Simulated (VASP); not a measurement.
Here is the system:

```xyz
6
Lattice="3.3039 0.0000 0.0000 0.0000 3.3039 0.0000 0.0000 0.0000 24.9291" Properties=species:S:1:pos:R:3 pbc="T T T"
Nb     1.6519     3.3039     8.4942
Nb     3.3039     1.6519     9.9476
Nb     1.6519     3.3039    11.5549
Nb     0.0000     1.6519    13.3742
Nb     1.6519     3.3039    14.9815
Nb     0.0000     1.6519    16.4348
```

Computed with r2SCAN meta-GGA, VASP's PBE PAW potentials (set 64) (plane waves; VASP). Run with PREC = Normal, EDIFF = 1E-5, 400 eV cut-off, 8×8×1 Γ-centred mesh, first-order Methfessel-Paxton smearing of 0.10 eV, potentials Nb_sv.

**Question.** The ions are relaxed. Predict the relaxed structure.

**Answer.** 
```xyz
6
Lattice="3.3039 0.0000 0.0000 0.0000 3.3039 0.0000 0.0000 0.0000 24.9291" Properties=species:S:1:pos:R:3 pbc="T T T"
Nb     1.6519     0.0000     8.5279
Nb     0.0000     1.6519     9.9728
Nb     1.6519     0.0000    11.5835
Nb     0.0000     1.6519    13.3456
Nb     1.6519     0.0000    14.9562
Nb     0.0000     1.6519    16.4011
```

The cell is a thin slab with vacuum, built from Nb (bcc): (100) face.
